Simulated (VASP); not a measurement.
VASP runs on CsPbBr3 (cubic perovskite) share one base input (PBE GGA, plane waves, VASP's PBE PAW potentials (set 64)) and change the settings named in each case.

### KPOINTS
```
Automatic mesh
0
Gamma
3 3 3
0 0 0
```

**POSCAR**
```
CsPbBr3
1
    5.8700000000     0.0000000000     0.0000000000
    0.0000000000     5.8700000000     0.0000000000
    0.0000000000     0.0000000000     5.8700000000
Cs Pb Br
1 1 3
Direct
  0.0000000000   0.0000000000   0.0000000000
  0.5000000000   0.5000000000   0.5000000000
  0.5000000000   0.0000000000   0.5000000000
  0.0000000000   0.5000000000   0.5000000000
  0.5000000000   0.5000000000   0.0000000000
```

INCAR:
```
SYSTEM = CsPbBr3
PREC = Accurate
ENCUT = 550
EDIFF = 1E-7
NELM = 100
ALGO = Normal
LREAL = .FALSE.
LASPH = .TRUE.
ISMEAR = 0
SIGMA = 0.05
GGA = PE
LMAXMIX = 4
LWAVE = .FALSE.
LCHARG = .FALSE.
ISIF = 2
```

POTCAR, in this order: Cs_sv Pb_d Br (PBE.64 set). Program: vasp_std.

```json
[
 {"change": "base run", "electronic steps": "15"},
 {"change": "LOPTICS = .TRUE., NBANDS = 23, NEDOS = 601", "electronic steps": "15"},
 {"change": "LOPTICS = .TRUE., NBANDS = 24, NEDOS = 601", "electronic steps": "15"},
 {"change": "LOPTICS = .TRUE., NBANDS = 26, NEDOS = 601", "electronic steps": "15"},
 {"change": "LOPTICS = .TRUE., NBANDS = 30, NEDOS = 601", "electronic steps": "15"},
 {"change": "LOPTICS = .TRUE., NBANDS = 38, NEDOS = 601", "electronic steps": "15"},
 {"change": "LOPTICS = .TRUE., NBANDS = 54, NEDOS = 601", "electronic steps": "15"},
 {"change": "LOPTICS = .TRUE., NBANDS = 86, NEDOS = 601", "electronic steps": "13"},
 {"change": "LOPTICS = .TRUE., NBANDS = 150, NEDOS = 601", "electronic steps": "13"}
]
```

The compound is CsPbBr3 in the cubic perovskite structure, the ideal cubic form; the compound distorts at low or room temperature. The cell was not relaxed at this level.
